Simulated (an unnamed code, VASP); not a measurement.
**Cross-check of SnO between VASP and the unnamed code**

One calculation is typed for both programs; each brings its own data sets and cutoff. How far apart do they land? The cell is generated by rule, not measured, and may not be a known phase. The cell is taken from a series of runs on this material, whose earlier steps may have relaxed or scaled it; both programs get it as it stands.

Program: the unnamed code. Level of theory: plane waves, with VASP 6.6.1 beside it; zone-centre phonons at PBEsol and relaxation of cell and atoms at PBEsol. Results are calculated unless marked as measured.

The structure was built from a prototype and need not be the compound's stable phase.

**1. Starting point**

Symmetry: P4/mmm, No. 123, tetragonal system. The conventional cell has a = 3.232 Å, b = 3.232 Å, c = 2.981 Å, α = 90.00°, β = 90.00°, γ = 90.00°. Sn has 4 O at 2.29 Å nearest. Nearest to O lie 4 Sn at 2.29 Å. Farther neighbours and most contacts between anions are not listed.

**2. VASP: zone-centre phonons, PBEsol**

Second derivatives magnify differences that forces hide, and they need a tight electronic threshold.

Lines of VASP's logs that name or quote its potential files are left out.

Input file INCAR:

```
SYSTEM = SnO
PREC = Accurate
ENCUT = 600
EDIFF = 1E-08
NELM = 120
ISMEAR = 1
SIGMA = 0.15
LREAL = .FALSE.
ALGO = Normal
GGA = PS
NBANDS = 16
LORBIT = 11
LWAVE = .FALSE.
LCHARG = .FALSE.
ISIF = 2
IBRION = 8
LASPH = .TRUE.
GGA_COMPAT = .FALSE.
KPAR = 2
```

Input file POSCAR:

```
SnO
1.0
    3.2320690104      0.0000000000      0.0000000000
    0.0000000000      3.2320690104      0.0000000000
    0.0000000000      0.0000000000      2.9814501676
Sn O
1 1
Direct
    0.0000000000      0.0000000000      0.5000000000
    0.5000000000      0.5000000000      0.5000000000
```

Input file KPOINTS:

```
Automatic mesh
0
Gamma
12 12 12
0 0 0
```

Potentials, in the order of the species: Sn_d and O (PBE family, release 64).

Started as:

```console
$ mpirun -np 2 vasp_std
```

Numbers of over 12 decimals in the logs are rounded to 6 here.

Output:

```text
[banner, memory and clock lines left out]
running    2 mpi-ranks, on    1 nodes
 distrk:  each k-point on    1 cores,    2 groups
 distr:  one band on    1 cores,    1 groups

 POSCAR found type information on POSCAR SnO
 POSCAR found :  2 types and       2 ions
|                                                                             |
|               ----> ADVICE to this user running VASP <----                  |
|                                                                             |
|     You enforced a specific xc type in the INCAR file but a different       |
|     [... a line on the potential file left out ...]
|     I HOPE YOU KNOW WHAT YOU ARE DOING!                                     |
|                                                                             |

 LDA part: xc-table for (Slater+PW92), standard interpolation
 POSCAR, INCAR and KPOINTS ok, starting setup
 FFT: planning ... GRIDC
 FFT: planning ... GRID_SOFT
 FFT: planning ... GRID
 WAVECAR not read
 entering main loop
       N       E                     dE             d eps       ncg     rms          rms(c)
DAV:   1     0.151930038928E+03    0.15193E+03   -0.11804E+04  6400   0.212E+03
DAV:   2    -0.384093510020E+00   -0.15231E+03   -0.14626E+03  7224   0.439E+02
DAV:   3    -0.126051539323E+02   -0.12221E+02   -0.12167E+02  7224   0.106E+02
DAV:   4    -0.128332817447E+02   -0.22813E+00   -0.22809E+00  7624   0.157E+01
DAV:   5    -0.128387097055E+02   -0.54280E-02   -0.54279E-02  7744   0.238E+00    0.749E+00
DAV:   6    -0.114157085663E+02    0.14230E+01   -0.85909E+00  8056   0.412E+01    0.401E+00
DAV:   7    -0.112942289078E+02    0.12148E+00   -0.86470E-01  7280   0.685E+00    0.155E+00
DAV:   8    -0.112746866097E+02    0.19542E-01   -0.12249E-01  7024   0.296E+00    0.362E-01
DAV:   9    -0.112723698032E+02    0.23168E-02   -0.11301E-02  9504   0.916E-01    0.917E-02
DAV:  10    -0.112724651485E+02   -0.95345E-04   -0.12724E-03  7816   0.473E-01    0.224E-02
DAV:  11    -0.112724594721E+02    0.56764E-05   -0.13083E-04  9200   0.180E-01    0.178E-02
DAV:  12    -0.112724556326E+02    0.38395E-05   -0.25265E-05  8672   0.486E-02    0.610E-03
DAV:  13    -0.112724555609E+02    0.71658E-07   -0.18105E-06  7304   0.113E-02    0.160E-03
DAV:  14    -0.112724554727E+02    0.88269E-07   -0.11865E-07  9008   0.312E-03    0.289E-04
DAV:  15    -0.112724554504E+02    0.22247E-07   -0.59602E-09  4088   0.123E-03    0.173E-04
DAV:  16    -0.112724554458E+02    0.46084E-08   -0.23806E-09  3736   0.445E-04
   1 F= -.11272455E+02 E0= -.11272508E+02  d E =0.157346E-03
 Linear response reoptimize wavefunctions to high precision
DAV:   1    -0.112724554472E+02   -0.13652E-08   -0.44575E-10  4080   0.249E-04
DAV:   2    -0.112724554472E+02   -0.21373E-10   -0.84152E-11  3488   0.885E-05
 Linear response DOF=           4
 Linear response progress:
  Degree of freedom:   1/  4
       N       E                     dE             d eps       ncg     rms          rms(c)
RMM:   1    -0.207818675766E+00   -0.20782E+00    0.86462E-01 13732   0.129E+01
RMM:   2    -0.213800420962E+00   -0.59817E-02   -0.14123E-02 19241   0.108E+00    0.601E-02
RMM:   3    -0.213662884530E+00    0.13754E-03   -0.10195E-03 20151   0.252E-01    0.315E-02
RMM:   4    -0.213321869765E+00    0.34101E-03   -0.63501E-05 20762   0.708E-02    0.102E-02
RMM:   5    -0.213262935654E+00    0.58934E-04   -0.61741E-06 21201   0.204E-02    0.475E-03
RMM:   6    -0.213256719563E+00    0.62161E-05   -0.81071E-07 21233   0.699E-03    0.153E-03
RMM:   7    -0.213263621350E+00   -0.69018E-05   -0.17091E-07 21594   0.230E-03    0.292E-04
RMM:   8    -0.213263591374E+00    0.29976E-07   -0.49728E-08 21460   0.948E-04    0.488E-05
RMM:   9    -0.213262921926E+00    0.66945E-06    0.24958E-07 22192   0.414E-04    0.253E-05
RMM:  10    -0.213262543079E+00    0.37885E-06    0.35021E-07 22336   0.221E-04    0.795E-06
RMM:  11    -0.213262568401E+00   -0.25322E-07    0.25884E-07 23264   0.123E-04    0.411E-06
RMM:  12    -0.213262555683E+00    0.12718E-07    0.17011E-07 22477   0.780E-05    0.276E-06
RMM:  13    -0.213262544570E+00    0.11113E-07    0.10824E-07 19010   0.537E-05    0.163E-06
RMM:  14    -0.213262517451E+00    0.27119E-07    0.68442E-08 18546   0.403E-05    0.469E-07
RMM:  15    -0.213262524889E+00   -0.74378E-08    0.42012E-08  9892   0.312E-05    0.824E-07
 first order change of Fermi-energy   0.23713E-03
 force on displaced ion       1 direction 1 :  -0.541   0.000   0.000
 Linear response progress:
  Degree of freedom:   2/  4
       N       E                     dE             d eps       ncg     rms          rms(c)
RMM:   1    -0.203167978674E+00   -0.20317E+00    0.76494E-01  7782   0.129E+01
RMM:   2    -0.208370702488E+00   -0.52027E-02   -0.14760E-02 10711   0.108E+00    0.686E-02
RMM:   3    -0.208174839922E+00    0.19586E-03   -0.11822E-03 11305   0.267E-01    0.369E-02
RMM:   4    -0.207777450319E+00    0.39739E-03   -0.69603E-05 11628   0.713E-02    0.126E-02
RMM:   5    -0.207720588727E+00    0.56862E-04   -0.73536E-06 12059   0.204E-02    0.646E-03
RMM:   6    -0.207725364515E+00   -0.47758E-05   -0.88565E-07 12069   0.666E-03    0.257E-03
RMM:   7    -0.207736002345E+00   -0.10638E-04   -0.20507E-07 11837   0.229E-03    0.203E-04
RMM:   8    -0.207734989666E+00    0.10127E-05    0.11121E-07 12081   0.936E-04    0.626E-05
RMM:   9    -0.207734902032E+00    0.87634E-07    0.18280E-07 12793   0.396E-04    0.528E-05
RMM:  10    -0.207734878853E+00    0.23179E-07    0.22210E-07 12447   0.212E-04    0.333E-05
RMM:  11    -0.207734674925E+00    0.20393E-06    0.19291E-07 13251   0.125E-04    0.180E-06
RMM:  12    -0.207734631400E+00    0.43525E-07    0.14036E-07 12326   0.813E-05    0.353E-06
RMM:  13    -0.207734624450E+00    0.69495E-08    0.95254E-08 11036   0.582E-05    0.109E-06
 first order change of Fermi-energy  -0.27365E-03
 force on displaced ion       1 direction 3 :  -0.000   0.000  -0.369
 Linear response progress:
  Degree of freedom:   3/  4
       N       E                     dE             d eps       ncg     rms          rms(c)
RMM:   1    -0.367118677730E+00   -0.36712E+00    0.39385E-01 21388   0.352E+00
RMM:   2    -0.360163157270E+00    0.69555E-02   -0.44613E-03 19068   0.816E-01    0.119E-01
RMM:   3    -0.361681928472E+00   -0.15188E-02   -0.77325E-04 19415   0.199E-01    0.667E-02
RMM:   4    -0.362950343907E+00   -0.12684E-02   -0.28995E-04 19083   0.114E-01    0.175E-02
RMM:   5    -0.362991829151E+00   -0.41485E-04   -0.13998E-05 20394   0.305E-02    0.282E-03
RMM:   6    -0.362939519236E+00    0.52310E-04   -0.13848E-06 20628   0.822E-03    0.146E-03
RMM:   7    -0.362932360142E+00    0.71591E-05   -0.11009E-07 20635   0.227E-03    0.185E-04
RMM:   8    -0.362931284482E+00    0.10757E-05   -0.12688E-08 21028   0.647E-04    0.947E-05
RMM:   9    -0.362931005098E+00    0.27938E-06   -0.19558E-09 20954   0.197E-04    0.382E-05
RMM:  10    -0.362930940161E+00    0.64937E-07   -0.41126E-09 20987   0.855E-05    0.700E-06
RMM:  11    -0.362930957747E+00   -0.17587E-07    0.19736E-08 21820   0.306E-05    0.314E-06
RMM:  12    -0.362930965372E+00   -0.76241E-08   -0.16147E-09 19265   0.154E-05    0.295E-07
 first order change of Fermi-energy  -0.31830E-03
 force on displaced ion       2 direction 1 :  -0.586   0.000   0.000
 Linear response progress:
  Degree of freedom:   4/  4
       N       E                     dE             d eps       ncg     rms          rms(c)
RMM:   1    -0.364247862151E+00   -0.36425E+00    0.27454E-01 11760   0.319E+00
RMM:   2    -0.360162025870E+00    0.40858E-02   -0.44630E-03 10863   0.530E-01    0.129E-01
RMM:   3    -0.361113898792E+00   -0.95187E-03   -0.18801E-04 11165   0.103E-01    0.758E-02
RMM:   4    -0.362587543442E+00   -0.14736E-02   -0.10686E-04 10832   0.767E-02    0.102E-02
RMM:   5    -0.362599309211E+00   -0.11766E-04   -0.35674E-06 11632   0.162E-02    0.324E-03
RMM:   6    -0.362556832753E+00    0.42476E-04   -0.36853E-07 11727   0.427E-03    0.109E-03
RMM:   7    -0.362553964000E+00    0.28688E-05   -0.25905E-08 11668   0.115E-03    0.325E-04
RMM:   8    -0.362561038280E+00   -0.70743E-05   -0.15097E-08 10870   0.530E-04    0.758E-05
RMM:   9    -0.362559764444E+00    0.12738E-05    0.13131E-08 11856   0.157E-04    0.242E-05
RMM:  10    -0.362559517424E+00    0.24702E-06   -0.25367E-08 12388   0.469E-05    0.406E-06
RMM:  11    -0.362559586446E+00   -0.69021E-07   -0.29167E-08 11830   0.192E-05    0.124E-06
RMM:  12    -0.362559596576E+00   -0.10131E-07    0.47989E-09  9908   0.101E-05    0.223E-07
RMM:  13    -0.362559595151E+00    0.14249E-08    0.31532E-09  5660   0.770E-06    0.507E-08
 first order change of Fermi-energy   0.22628E-02
 force on displaced ion       2 direction 3 :  -0.000  -0.000  -0.406
 Linear response finished
```

Parts of OUTCAR (step 2):

```text
ion  position               nearest neighbor table
   1  0.000  0.000  0.500-   2 2.29   2 2.29   2 2.29   2 2.29
   2  0.500  0.500  0.500-   1 2.29   1 2.29   1 2.29   1 2.29

  LATTYP: Found a simple tetragonal cell.
 ALAT       =     3.2320690104
 C/A-ratio  =     0.9224586969

 Subroutine GETGRP returns: Found 16 space group operations
 (whereof 16 operations were pure point group operations)

The static configuration has the point symmetry D_4h.

 Found    196 irreducible k-points:

   k-points           NKPTS =    196   k-points in BZ     NKDIM =    196   number of bands    NBANDS=     16

   dimension x,y,z NGX =    28 NGY =   28 NGZ =   24
   dimension x,y,z NGXF=    56 NGYF=   56 NGZF=   48

   ENCUT  =  600.0 eV  44.10 Ry    6.64 a.u.   6.46  6.46  5.95*2*pi/ulx,y,z

   NELECT =      20.0000    total number of electrons

 k-points in reciprocal lattice and weights: Automatic mesh
   0.00000000  0.00000000  0.00000000       0.001
   0.08333333  0.00000000  0.00000000       0.002
   0.16666667  0.00000000  0.00000000       0.002
   0.25000000  0.00000000  0.00000000       0.002
   0.33333333  0.00000000  0.00000000       0.002
   0.41666667  0.00000000  0.00000000       0.002
   0.50000000  0.00000000  0.00000000       0.001
   0.08333333  0.08333333  0.00000000       0.002
   0.16666667  0.08333333  0.00000000       0.005
[...]
0.50000000  0.41666667  0.50000000       0.002
   0.50000000  0.50000000  0.50000000       0.001

 average (electrostatic) potential at core
       1 -98.9105       2 -67.5156

  Total        0.0477803      0.0477803     -0.0289516      0.0000000      0.0000000     -0.0000000
  in kB        2.4579373      2.4579373     -1.4893426      0.0000000      0.0000000     -0.0000000
  external PRESSURE =       1.1421774 kB  Pullay stress =       0.0000000 kB

  energy-cutoff  :      600.00
  volume of cell :       31.15
      direct lattice vectors                 reciprocal lattice vectors
     3.232069010  0.000000000  0.000000000     0.309399334  0.000000000  0.000000000
     0.000000000  3.232069010  0.000000000     0.000000000  0.309399334  0.000000000
     0.000000000  0.000000000  2.981450168     0.000000000  0.000000000  0.335407249

 POSITION                                       TOTAL-FORCE (eV/Angst)
 -----------------------------------------------------------------------------------
      0.00000      0.00000      1.49073         0.000000      0.000000      0.000000
      1.61603      1.61603      1.49073         0.000000      0.000000      0.000000
 -----------------------------------------------------------------------------------
    total drift:                                0.000000      0.000000      0.000000

 Eigenvectors and eigenvalues of the dynamical matrix
 ----------------------------------------------------

   1 f  =    3.172017 THz    19.930369 2PiTHz  105.807089 cm-1    13.118401 meV
             X         Y         Z           dx          dy          dz
      0.000000  0.000000  1.490725     0.060025   -0.327374    0.000000
      1.616035  1.616035  1.490725    -0.170064    0.927524    0.000000

   2 f  =    3.172017 THz    19.930369 2PiTHz  105.807089 cm-1    13.118401 meV
             X         Y         Z           dx          dy          dz
      0.000000  0.000000  1.490725     0.327374    0.060025   -0.000000
      1.616035  1.616035  1.490725    -0.927524   -0.170064   -0.000000

   3 f  =    2.639437 THz    16.584069 2PiTHz   88.042128 cm-1    10.915828 meV
             X         Y         Z           dx          dy          dz
      0.000000  0.000000  1.490725     0.000000    0.000000   -0.330355
      1.616035  1.616035  1.490725     0.000000   -0.000000    0.943857

   4 f/i=    0.039799 THz     0.250066 2PiTHz    1.327558 cm-1     0.164596 meV
             X         Y         Z           dx          dy          dz
      0.000000  0.000000  1.490725    -0.043491   -0.941983   -0.000000
      1.616035  1.616035  1.490725    -0.015350   -0.332477   -0.000000

   5 f/i=    0.039799 THz     0.250066 2PiTHz    1.327558 cm-1     0.164596 meV
             X         Y         Z           dx          dy          dz
      0.000000  0.000000  1.490725     0.941983   -0.043491   -0.000000
      1.616035  1.616035  1.490725     0.332477   -0.015350   -0.000000

   6 f/i=    0.040045 THz     0.251612 2PiTHz    1.335769 cm-1     0.165614 meV
             X         Y         Z           dx          dy          dz
      0.000000  0.000000  1.490725     0.000000   -0.000000    0.943857
      1.616035  1.616035  1.490725     0.000000   -0.000000    0.330355

 ELASTIC MODULI CONTR FROM IONIC RELAXATION (kBar)
 Direction    XX          YY          ZZ          XY          YZ          ZX
 --------------------------------------------------------------------------------
 XX           0.0000      0.0000      0.0000      0.0000      0.0000      0.0000
 YY           0.0000      0.0000      0.0000      0.0000      0.0000      0.0000
 ZZ           0.0000      0.0000      0.0000      0.0000      0.0000      0.0000
 XY           0.0000      0.0000      0.0000      0.0000      0.0000      0.0000
 YZ           0.0000      0.0000      0.0000      0.0000      0.0000      0.0000
 ZX           0.0000      0.0000      0.0000      0.0000      0.0000      0.0000
 --------------------------------------------------------------------------------
```

Energies printed during the response cycles are not total energies of the cell. The PAW data sets were made with PBE, which is usual practice but a small mismatch for other functionals.

(Part 1 of 2 ends here.)

[Lines on the potential files, build, host, timing and source positions are cut from VASP's logs without a mark.]

[Logs are printed without paths, hosts, clocks, repeated set-up lines and the standing remarks that a program may print on its own settings, such as how far it seeks lower states.]

[Hosts, paths, dates, database ids (printed as entryN), source tags and the programs' standing remarks are cut or masked in the printed files.]
